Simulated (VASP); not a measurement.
# FeIrO (P-6m2) in VASP: further runs, part 2 of 2

VASP 6.6.1. Earlier steps stand in the parts before.

### 3 Phonons, BLYP+D3(BJ), collinear spin, antiferromagnetic start

POSCAR

```
FeIrO
1.0
    3.5837536200      0.0000000000      0.0000000000
   -1.7918768100      3.1036216700      0.0000000000
    0.0000000000      0.0000000000      3.0776525900
Fe Ir O
1 1 1
Cartesian
    0.0000000000      0.0000000000      1.5388262950
   -0.0000000179      2.0690811237      1.5388262950
    1.7918768279      1.0345405463      0.0000000000
```

INCAR.step1

```
PREC     = Accurate       # precision mode
ENCUT    = 480            # plane-wave cutoff, eV
EDIFF    = 1E-8           # SCF threshold, eV
ISMEAR   = -1             # smearing method
SIGMA    = 0.05           # smearing width, eV
LREAL    = F              # projectors in reciprocal space
LASPH    = T              # aspherical terms in the spheres
NELM     = 100            # most SCF steps
ALGO     = Normal         # electronic algorithm
ISIF     = 3              # what is computed and relaxed
LWAVE    = F              # write WAVECAR
LCHARG   = F              # write CHGCAR
ISPIN    = 2              # spin polarisation
MAGMOM   = 3 -0.6 0       # initial moments
LORBIT   = 11             # projections on sites
LMAXMIX  = 4              # l up to which the mixer works
GGA      = B5             # functional
ALDAX    = 1.0          
AGGAX    = 1.0          
AGGAC    = 1.0          
ALDAC    = 0.0          
IVDW     = 12             # dispersion correction
VDW_S6   = 1.0          
VDW_S8   = 2.6996       
VDW_A1   = 0.4298       
VDW_A2   = 4.2359       
IBRION   = 2              # ionic algorithm
NSW      = 40             # ionic steps
EDIFFG   = -0.002         # ionic threshold
```

INCAR.step2

```
PREC     = Accurate       # precision mode
ENCUT    = 480            # plane-wave cutoff, eV
EDIFF    = 1E-8           # SCF threshold, eV
ISMEAR   = -1             # smearing method
SIGMA    = 0.05           # smearing width, eV
LREAL    = F              # projectors in reciprocal space
LASPH    = T              # aspherical terms in the spheres
NELM     = 100            # most SCF steps
ALGO     = Normal         # electronic algorithm
ISIF     = 2              # what is computed and relaxed
LWAVE    = F              # write WAVECAR
LCHARG   = F              # write CHGCAR
ISPIN    = 2              # spin polarisation
MAGMOM   = 3 -0.6 0       # initial moments
LORBIT   = 11             # projections on sites
LMAXMIX  = 4              # l up to which the mixer works
GGA      = B5             # functional
ALDAX    = 1.0          
AGGAX    = 1.0          
AGGAC    = 1.0          
ALDAC    = 0.0          
IVDW     = 12             # dispersion correction
VDW_S6   = 1.0          
VDW_S8   = 2.6996       
VDW_A1   = 0.4298       
VDW_A2   = 4.2359       
IBRION   = 6              # ionic algorithm
NFREE    = 2            
POTIM    = 0.015          # step
NSW      = 1              # ionic steps
```

KPOINTS

```
Automatic mesh
0
Gamma
  7 7 7
```

Potentials or basis: VASP PAW PBE potentials, release 64 (Fe, Ir, O_s).

Launch:

```sh
$ cat potpaw_PBE.64/Fe/POTCAR potpaw_PBE.64/Ir/POTCAR potpaw_PBE.64/O_s/POTCAR > POTCAR
$ cp INCAR.step1 INCAR
$ mpirun -np 1 vasp_std > vasp.out
$ cp CONTCAR POSCAR
$ cp INCAR.step2 INCAR
$ mpirun -np 1 vasp_std > vasp.out
```

OUTCAR:

```text
PREC = Accurate
   ENCUT = 480
   EDIFF = 1E-8
   ISMEAR = -1
   LREAL = F
   LASPH = T
   NELM = 100
   ISIF = 2
   ISPIN = 2
   LORBIT = 11
   GGA = B5
   IVDW = 12
   IBRION = 6
   NFREE = 2
   POTIM = 0.015
   NSW = 1
 IVDW          = 12

 ion  position               nearest neighbor table
   1  0.000  0.000  0.500-   2 2.33   2 2.33   2 2.33
   2  0.333  0.667  0.500-   1 2.33   1 2.33   1 2.33   3 2.67   3 2.67   3 2.67   3 2.67   3 2.67
                             3 2.67
[... 1407 lines left out ...]
             X         Y         Z           dx          dy          dz
      0.000000  0.000000  1.303607    -0.854108   -0.000000    0.000000
     -0.000000  2.327382  1.303607     0.500736    0.000000    0.000000
      2.015572  1.163691  0.000000    -0.140580   -0.000000    0.000000
[... 43 lines left out ...]
   9 f/i=    7.577507 THz    47.610883 2PiTHz  252.758442 cm-1    31.338039 meV
             X         Y         Z           dx          dy          dz
      0.000000  0.000000  1.303607    -0.000000    0.000000   -0.050279
     -0.000000  2.327382  1.303607    -0.000000    0.000000   -0.251467
      2.015572  1.163691  0.000000     0.000000   -0.000000    0.966559

 ELASTIC MODULI CONTR FROM IONIC RELAXATION (kBar)
 Direction    XX          YY          ZZ          XY          YZ          ZX
 --------------------------------------------------------------------------------
 XX        -790.6604    790.6604      0.0000     -0.0000      0.0000      0.0000
 YY         790.6604   -790.6604      0.0000      0.0000      0.0000      0.0000
 ZZ           0.0000      0.0000      0.0000      0.0000      0.0000      0.0000
 XY          -0.0000      0.0000      0.0000   -790.6604      0.0000      0.0000
 YZ           0.0000      0.0000      0.0000      0.0000      0.0000      0.0000
 ZX           0.0000      0.0000      0.0000      0.0000      0.0000      0.0000
 --------------------------------------------------------------------------------

 total charge

# of ion       s       p       d       tot
------------------------------------------
    1        0.462   0.400   6.300   7.162
    2        0.695   0.445   7.115   8.255
    3        1.833   3.751   0.000   5.584
--------------------------------------------------
tot          2.990   4.596  13.415  21.001

 magnetization (x)

# of ion       s       p       d       tot
------------------------------------------
    1        0.012   0.012   2.285   2.310
    2       -0.038  -0.003   0.058   0.018
    3        0.002   0.072   0.000   0.074
--------------------------------------------------
tot         -0.024   0.082   2.344   2.402
```

OUTCAR.step1:

```text
PREC = Accurate
   ENCUT = 480
   EDIFF = 1E-8
   ISMEAR = -1
   LREAL = F
   LASPH = T
   NELM = 100
   ISIF = 3
   ISPIN = 2
   LORBIT = 11
   GGA = B5
[... 2328 lines left out ...]

# of ion       s       p       d       tot
------------------------------------------
    1        0.462   0.400   6.299   7.162
    2        0.695   0.445   7.113   8.253
    3        1.833   3.747   0.000   5.580
--------------------------------------------------
tot          2.990   4.592  13.412  20.994

 magnetization (x)

# of ion       s       p       d       tot
------------------------------------------
    1        0.012   0.012   2.285   2.309
    2       -0.038  -0.003   0.058   0.018
    3        0.002   0.072   0.000   0.074
--------------------------------------------------
tot         -0.024   0.082   2.343   2.402
```

Run time: 23 min. Hardware: 1 thread of Intel Xeon Platinum 8375C at 2.90GHz (Ice Lake), shared host; peak memory 0.33 GiB.

What came out:

* Relaxed volume: 12.23 Å³/atom
* Relaxed cell: a = 4.031 Å, b = 4.031 Å, c = 2.607 Å, α = 90.00°, β = 90.00°, γ = 120.00°
* Space group after relaxing (to 0.05 Å): P-6m2 (No. 187)
* Net moment: 2.49 μB per cell
* Site moments: Fe +2.31; Ir +0.02; O +0.07 μB
* Valence electrons inside the program's atomic spheres: Fe 7.16; Ir 8.26; O 5.58
* Highest phonon frequency at Γ, LO-TO splitting left out: 280 cm⁻¹
* Most unstable mode: 253i cm⁻¹
* Dispersion energy per atom: -0.976 eV

The path:
```
step  energy change (eV)  largest force (eV/Å)  pressure (GPa)  volume (Å³)
   1              0.0000                0.0000           41.07        34.23
   2             -0.5840                0.0000          -23.97        49.90
   3             -1.3642                0.0000           -8.60        41.86
   4             -1.8247                0.0000           -7.72        38.97
   5             -1.9103                0.0000           -4.52        37.66
   6             -1.9127                0.0000           -3.50        37.38
   7             -1.9127                0.0000           -3.86        37.47
   8             -1.9068                0.0000           14.16        35.89
   9             -1.9219                0.0000           -1.85        37.03
  10             -1.9239                0.0000           -0.94        36.86
  11             -1.9247                0.0000            0.09        36.66
  12             -1.9247                0.0000            0.18        36.65
  13             -1.9248                0.0000            0.01        36.69
  14             -1.9248                0.0000            0.03        36.68
  15             -1.9248                0.0000           -0.02        36.69
```

Final structure:
```xyz
3
Lattice="4.0311 0.0000 0.0000 -2.0156 3.4911 0.0000 0.0000 0.0000 2.6072" Properties=species:S:1:pos:R:3 pbc="T T T"
Fe    0.0000    0.0000    1.3036
Ir    0.0000    2.3274    1.3036
O     2.0156    1.1637    0.0000
```

Phonon frequencies in cm⁻¹ (negative: imaginary):
```csv
q point,frequencies
"(0.000, 0.000, 0.000)",-253 -253 -253 -157 0 0 0 280 280
```

Caveat: some modes are imaginary; the PAW data sets were made with another functional, which shifts forces and pressure a little; a cell with one magnetic atom can't hold antiferromagnetic order, which such compounds often take.

### 4 For comparison

An earlier run on the cell as given: functional PBE; potentials or basis VASP PAW PBE potentials, release 64 (Fe, Ir, O); cutoff 520 eV; k mesh 9 × 9 × 9; occupations fermi-dirac, width 0.05 eV; collinear spin, ferromagnetic start; starting moments [3.0, 0.6, 0.0] μB.

* Pressure: 40.2 GPa
* Band gap on the k mesh: none (metal or under the smearing width)
* Net moment: 0.56 μB per cell
* Site moments: Fe +0.47; Ir +0.02; O +0.03 μB
* Valence electrons inside the program's atomic spheres: Fe 7.83; Ir 8.53; O 4.81

### 5 Overview

```csv
task,level,potentials or basis,spin,U,cell,k mesh,cutoff (eV),smearing,other keys,moment (μB)
band structure,RPBE+D3+U,"VASP PAW PBE potentials, release 64 (Fe, Ir, O)","collinear, antiferromagnetic start","Fe d U = 6.2 eV, Ir d U = 2 eV",as given,9 × 9 × 9,520,fermi-dirac 0.02 eV,ALGO = Conjugate,4.72
phonons,BLYP+D3(BJ),"VASP PAW PBE potentials, release 64 (Fe, Ir, O_s)","collinear, antiferromagnetic start",-,relaxed,7 × 7 × 7,480,fermi-dirac 0.05 eV,-,2.49
single point,PBE,"VASP PAW PBE potentials, release 64 (Fe, Ir, O)","collinear, ferromagnetic start",-,as given,9 × 9 × 9,520,fermi-dirac 0.05 eV,-,0.56
```

Caveats: a cell with one magnetic atom can't hold antiferromagnetic order, which such compounds often take; the PAW data sets were made with another functional, which shifts forces and pressure a little (some runs); spin-orbit coupling is left out, which moves the levels of the heavy elements (some runs); pairwise dispersion overbinds metals, which lowers pressure and volume (some runs); some modes are imaginary (some runs); the pressure on the cell as given is tens of GPa (some runs); semilocal functionals often make such compounds metallic where correlation or magnetic order opens a gap, which also shifts bond lengths (some runs).

Total energies depend on the potentials used, so only differences within one code and one set of settings carry meaning.
